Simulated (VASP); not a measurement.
# CdBr2 (R-3m) in VASP: single point with HSE06

Aim: the single point of CdBr2 with HSE06.

All numbers are computed with VASP 6.6.1; they aren't measurements. Logs are shortened: lines on timing, memory, paths and dates and some standing lists are left out, and cuts for length are marked.

## (1) The cell of the first run

Symmetry: R-3m, No. 166, trigonal system. The conventional cell has a = 3.982 Å, b = 3.982 Å, c = 18.851 Å, α = 90.00°, β = 90.00°, γ = 120.00°. Within 3.7 Å of Cd (site symmetry -3m) lie 6 Br at 2.78 Å. Br (site symmetry 3m) has 3 Cd at 2.78 Å within 3.7 Å.

## (2) Single point, HSE06

Contents of POSCAR:

```
CdBr2
1.0
    1.9907620625      1.1493670127      6.2836891484
   -1.9907620625      1.1493670127      6.2836891484
    0.0000000000     -2.2987340254      6.2836891484
Cd Br
1 2
Direct
    0.0000000000      0.0000000000      0.0000000000
    0.2502722515      0.2502722515      0.2502722515
    0.7497277485      0.7497277485      0.7497277485
```

Contents of INCAR.step1:

```
PREC = Accurate
ENCUT = 520
EDIFF = 1E-5
ISMEAR = 0
SIGMA = 0.01
LREAL = False
LASPH = True
NELM = 100
ALGO = Normal
ISIF = 2
LWAVE = True
LCHARG = False
GGA = PE
NBANDS = 20
LUSENCCL = False
```

Contents of INCAR.step2:

```
PREC = Accurate
ENCUT = 520
EDIFF = 1E-6
ISMEAR = 0
SIGMA = 0.01
LREAL = False
LASPH = True
NELM = 100
ALGO = Normal
ISIF = 2
LWAVE = False
LCHARG = False
GGA = PE
LHFCALC = True
HFSCREEN = 0.2079
PRECFOCK = Normal
ISTART = 1
NBANDS = 20
LUSENCCL = False
```

Contents of KPOINTS:

```
regular mesh
0
Gamma
  4 4 4
```

Potentials or basis: VASP PAW PBE potentials, release 64 (Cd, Br).

Started as:

```
$ cat potpaw_PBE.64/Cd/POTCAR potpaw_PBE.64/Br/POTCAR > POTCAR
$ cp INCAR.step1 INCAR
$ mpirun -np 1 vasp_std > vasp.out
$ cp INCAR.step2 INCAR
$ mpirun -np 1 vasp_std > vasp.out
```

OUTCAR:

```text
PREC = Accurate
   ENCUT = 520
   EDIFF = 1E-6
   ISMEAR = 0
   LREAL = False
   LASPH = True
   NELM = 100
   ISIF = 2
   GGA = PE
   LHFCALC = True
   HFSCREEN = 0.2079
   PRECFOCK = Normal
   ISTART = 1

 ion  position               nearest neighbor table
   1  0.000  0.000  0.000-   3 2.78   3 2.78   2 2.78   2 2.78   3 2.78   2 2.78
   2  0.250  0.250  0.250-   1 2.78   1 2.78   1 2.78
   3  0.750  0.750  0.750-   1 2.78   1 2.78   1 2.78

  LATTYP: Found a trigonal (rhomboedric) cell.
 ALAT       =     6.6909586333
 COS(alpha) =     0.8229515954

  Lattice vectors:

 A1 = (   1.9907620625,   1.1493670127,   6.2836891484)
 A2 = (  -1.9907620625,   1.1493670127,   6.2836891484)
 A3 = (   0.0000000000,  -2.2987340254,   6.2836891484)

Analysis of symmetry for initial positions (statically):
=====================================================================
 Subroutine PRICEL returns:
 Original cell was already a primitive cell.

 Routine SETGRP: Setting up the symmetry group for a
 trigonal (rhombohedral) supercell.

 Subroutine GETGRP returns: Found 12 space group operations
 (whereof 12 operations were pure point group operations)
 out of a pool of 12 trial point group operations.

The static configuration has the point symmetry D_3d.

Analysis of symmetry for dynamics (positions and initial velocities):
=====================================================================
 Subroutine PRICEL returns:
 Original cell was already a primitive cell.

 Routine SETGRP: Setting up the symmetry group for a
 trigonal (rhombohedral) supercell.

 Subroutine GETGRP returns: Found 12 space group operations
 (whereof 12 operations were pure point group operations)
 out of a pool of 12 trial point group operations.

The dynamic configuration has the point symmetry D_3d.

 Subroutine INISYM returns: Found 12 space group operations
 (whereof 12 operations are pure point group operations),
 and found     1 'primitive' translations

----------------------------------------------------------------------------------------

                                     Primitive cell

  volume of cell :      86.2669

  direct lattice vectors                    reciprocal lattice vectors
     1.990762062  1.149367013  6.283689148     0.251160101  0.145007352  0.053047394
    -1.990762062  1.149367013  6.283689148    -0.251160101  0.145007352  0.053047394
     0.000000000 -2.298734025  6.283689148     0.000000000 -0.290014703  0.053047394

  length of vectors
     6.690958633  6.690958633  6.690958633     0.294826312  0.294826312  0.294826312

  position of ions in fractional coordinates (direct lattice)
     0.000000000  0.000000000  0.000000000
     0.250272252  0.250272252  0.250272252
     0.749727748  0.749727748  0.749727748

  ion indices of the primitive-cell ions
   primitive index   ion index
                 1           1
                 2           2
                 3           3

----------------------------------------------------------------------------------------

 KPOINTS: regular mesh

Automatic generation of k-mesh.
 Grid dimensions read from file:
 generate k-points for:    4    4    4

 Generating k-lattice:

  Cartesian coordinates                     Fractional coordinates (reciprocal lattice)
     0.062790025  0.036251838  0.013261848     0.250000000  0.000000000 -0.000000000
    -0.062790025  0.036251838  0.013261848     0.000000000  0.250000000 -0.000000000
     0.000000000 -0.072503676  0.013261848    -0.000000000 -0.000000000  0.250000000

  Length of vectors
     0.073706578  0.073706578  0.073706578

  Shift w.r.t. Gamma in fractional coordinates (k-lattice)
     0.000000000  0.000000000  0.000000000

 Subroutine IBZKPT returns following result:
 ===========================================

 Found     13 irreducible k-points:

 Following reciprocal coordinates:
            Coordinates               Weight
  0.000000  0.000000  0.000000      1.000000
  0.250000  0.000000  0.000000      6.000000
  0.500000  0.000000  0.000000      3.000000
  0.250000  0.250000  0.000000      6.000000
  0.500000  0.250000  0.000000     12.000000
 -0.250000  0.250000  0.000000      6.000000
  0.500000  0.500000  0.000000      3.000000
  0.250000  0.250000  0.250000      2.000000
  0.500000  0.250000  0.250000      6.000000
 -0.250000  0.250000  0.250000      6.000000
  0.500000  0.500000  0.250000      6.000000
 -0.250000  0.500000  0.250000      6.000000
  0.500000  0.500000  0.500000      1.000000
   k-points           NKPTS =     13   k-points in BZ     NKDIM =     64   number of bands    NBANDS=     20
   number of dos      NEDOS =    301   number of ions     NIONS =      3
   total plane-waves  NPLWV = 125000
   dimension x,y,z NGX =    50 NGY =   50 NGZ =   50
   dimension x,y,z NGXF=   100 NGYF=  100 NGZF=  100
   ions per type =               1   2
   NGX,Y,Z   is equivalent  to a cutoff of  12.42, 12.42, 12.42 a.u.
   NGXF,Y,Z  is equivalent  to a cutoff of  24.85, 24.85, 24.85 a.u.
 SYSTEM =  unknown system
   PREC   = accura    normal or accurate (medium, high low for compatibility)
   ISTART =      1    job   : 0-new  1-cont  2-samecut
   ICHARG =      0    charge: 1-file 2-atom 10-const
   ISPIN  =      1    spin polarized calculation?
   LNONCOLLINEAR =      F non collinear calculations
   LSORBIT =      F    spin-orbit coupling
   LASPH  =      T    aspherical Exc in radial PAW
   ENCUT  =  520.0 eV  38.22 Ry    6.18 a.u.  12.44 12.44 12.44*2*pi/ulx,y,z
   NELM   =    100;   NELMIN=  2; NELMDL=  0     # of ELM steps
   EDIFF  = 0.1E-05   stopping-criterion for ELM
   LREAL  =      F    real-space projection
   EDIFFG = 0.1E-04   stopping-criterion for IOM
   NSW    =      0    number of steps for IOM
   IBRION =     -1    ionic relax: 0-MD 1-quasi-New 2-CG
   NFREE  =      0    steps in history (QN), initial steepest desc. (CG)
   ISIF   =      2    stress and relaxation
   ISYM   =      3    0-nonsym 1-usesym 2-fastsym
   POTIM  = 0.5000    time-step for ionic-motion
   TEBEG  =    0.0;   TEEND  =   0.0 temperature during run
   PSTRESS=    0.0 pullay stress
   NELECT =      26.0000    total number of electrons
   NUPDOWN=      -1.0000    fix difference up-down
   EMIN   =  10.00;   EMAX   =-10.00  energy-range for DOS
   EFERMI =   0.00;   METHOD = LEGACY
   ISMEAR =     0;   SIGMA  =   0.01  broadening in eV -4-tet -1-fermi 0-gaus
   EFERMI_NEDOS =   21; number of points for ismear=-14 and -15
   IALGO  =     38    algorithm
   IMIX   =      1    mixing-type and parameters
     AMIX     =   0.40;   BMIX     =  1.00
     AMIX_MAG =   1.60;   BMIX_MAG =  1.00
  volume/ion in A,a.u.               =      28.76       194.05
  Fermi-wavevector in a.u.,A,eV,Ry     =   1.097618  2.074198 16.391831  1.204766
  Thomas-Fermi vector in A             =   2.233981
   LORBIT       =      0    0 simple, 1 ext, 2 COOP (PROOUT), +10 PAW based schemes
   GGA     = PE    functional components
   LHFCALC =     T    Hartree Fock is set to
   PRECFOCK=normal    Normal, Fast or Accurate (Low or Medium for compatibility)
   ENCUT4O =  -1.0   cutoff for four orbital integrals eV
   NKREDX  =     1    reduce k-point grid by
   NKREDY  =     1    reduce k-point grid by
   NKREDZ  =     1    reduce k-point grid by
   AEXX    =    0.2500 exact exchange contribution
   HFSCREEN=    0.2079 screening length (either q_TF or 0.3 A-1)
   HFSCREENC=   0.2079 screening length for correlation (either q_TF or 0.3 A-1)
   ENCUTFOCK=  -1.0 apply spherical cutoff to Coloumb kernel
   IVDW    =     0    specifies the selected vdW correction
   LEPSILON=     F    determine dielectric tensor
   LRPA    =     F    only Hartree local field effects (RPA)
 non-spin polarized calculation
 Gauss-broadening in eV      SIGMA  =   0.01
  energy-cutoff  :      520.00
  volume of cell :       86.27
 maximum number of plane-waves:      2342
 NGX is ok and might be reduce to    50
  NGX = 40; NGY = 40; NGZ = 40

 number of electron      25.9999999 magnetization

 Free energy of the ion-electron system (eV)
  ---------------------------------------------------
  ext. energy  EPLUGINS =         0.00000000
  ---------------------------------------------------
  free energy    TOTEN  =        -8.45215165 eV

  energy without entropy =       -8.45215165  energy(sigma->0) =       -8.45215165

 E-fermi :  -0.9502     XC(G=0):  -7.2663

 val. band max:       -1.0029568936   @ k =   0.5000   0.5000   0.0000
 cond. band min:       3.0498983714   @ k =   0.0000   0.0000   0.0000
 fundamental gap:      4.0528552650
 Fermi energy:        -0.9501579589

 k-point     1 :       0.0000    0.0000    0.0000
  band No.  band energies     occupation
      1     -15.9589      2.00000
      2     -15.2751      2.00000
      3      -9.0684      2.00000
      4      -9.0684      2.00000
      5      -8.8966      2.00000
      6      -8.7436      2.00000
[... 12 lines left out ...]
     19      11.0650      0.00000
     20      11.0650      0.00000

 k-point     2 :       0.2500    0.0000    0.0000
  band No.  band energies     occupation
      1     -15.6993      2.00000
      2     -15.2667      2.00000
      3      -9.0163      2.00000
      4      -8.9402      2.00000
      5      -8.7883      2.00000
      6      -8.7732      2.00000
[... 12 lines left out ...]
     19      10.2514      0.00000
     20      11.1287      0.00000

 k-point     3 :       0.5000    0.0000    0.0000
  band No.  band energies     occupation
      1     -15.3806      2.00000
      2     -15.2892      2.00000
      3      -9.0051      2.00000
      4      -8.9083      2.00000
      5      -8.7695      2.00000
      6      -8.6494      2.00000
[... 12 lines left out ...]
     19      10.3321      0.00000
     20      11.1484      0.00000

 k-point     4 :       0.2500    0.2500    0.0000
  band No.  band energies     occupation
      1     -15.6789      2.00000
      2     -15.2901      2.00000
      3      -9.0153      2.00000
      4      -8.9287      2.00000
      5      -8.7966      2.00000
      6      -8.7692      2.00000
[... 176 lines left out ...]
 k-point    12 :      -0.2500    0.5000    0.2500
  band No.  band energies     occupation
      1     -15.3398      2.00000
      2     -15.3308      2.00000
      3      -8.9372      2.00000
      4      -8.8281      2.00000
      5      -8.7611      2.00000
      6      -8.7466      2.00000
[... 12 lines left out ...]
     19       9.9728      0.00000
     20      11.8189      0.00000

 k-point    13 :       0.5000    0.5000    0.5000
  band No.  band energies     occupation
      1     -15.7864      2.00000
      2     -15.4826      2.00000
      3      -9.0666      2.00000
      4      -9.0666      2.00000
      5      -8.8720      2.00000
      6      -8.7435      2.00000
[... 12 lines left out ...]
     19      10.1473      0.00000
     20      11.4572      0.00000

------------------------ aborting loop because EDIFF is reached ----------------------------------------

  FORCE on cell =-STRESS in cart. coord.  units (eV):
  Direction    XX          YY          ZZ          XY          YZ          ZX
  --------------------------------------------------------------------------------------
  -------------------------------------------------------------------------------------
  Total        0.7933946      0.7933946      0.6336789      0.0000000      0.0000000      0.0000000
  in kB       14.7351917     14.7351917     11.7688973      0.0000000      0.0000000      0.0000000
  external PRESSURE =      13.7464269 kB  Pullay stress =       0.0000000 kB

 VOLUME and BASIS-vectors are now :
 -----------------------------------------------------------------------------
  energy-cutoff  :      520.00
  volume of cell :       86.27
      direct lattice vectors                 reciprocal lattice vectors
     1.990762062  1.149367013  6.283689148     0.251160101  0.145007352  0.053047394
    -1.990762062  1.149367013  6.283689148    -0.251160101  0.145007352  0.053047394
     0.000000000 -2.298734025  6.283689148     0.000000000 -0.290014703  0.053047394

 POSITION                                       TOTAL-FORCE (eV/Angst)
 -----------------------------------------------------------------------------------
      0.00000      0.00000      0.00000        -0.000000      0.000000      0.000000
      0.00000      0.00000      4.71790         0.000000      0.000000      0.044226
      0.00000      0.00000     14.13317         0.000000      0.000000     -0.044226
 -----------------------------------------------------------------------------------
    total drift:                               -0.000000      0.000000     -0.000000

  FREE ENERGIE OF THE ION-ELECTRON SYSTEM (eV)
  ---------------------------------------------------
  free  energy   TOTEN  =        -8.4521516546 eV

  energy  without entropy=       -8.4521516546  energy(sigma->0) =       -8.45215165
```

Wall time 6.4 min (1 × NVIDIA H100 80GB with 1 thread of AMD EPYC 7R13 (Zen 3), shared host); peak memory 1.3 GiB.

What came out:

```
Free energy            : -8.4522 eV
Pressure               : 1.4 GPa
Largest force          : 0.044 eV/Å
Band gap on the k mesh : 4.05 eV, indirect (least direct gap 4.19 eV)
```

Forces in eV/Å, atoms in the order of the input:
```
Cd   0.000  0.000  0.000
Br   0.000  0.000  0.044
Br   0.000  0.000 -0.044
```

Caveat: the k points lie up to 0.46 Å⁻¹ apart; the PAW data sets were made with another functional, which shifts forces and pressure a little.
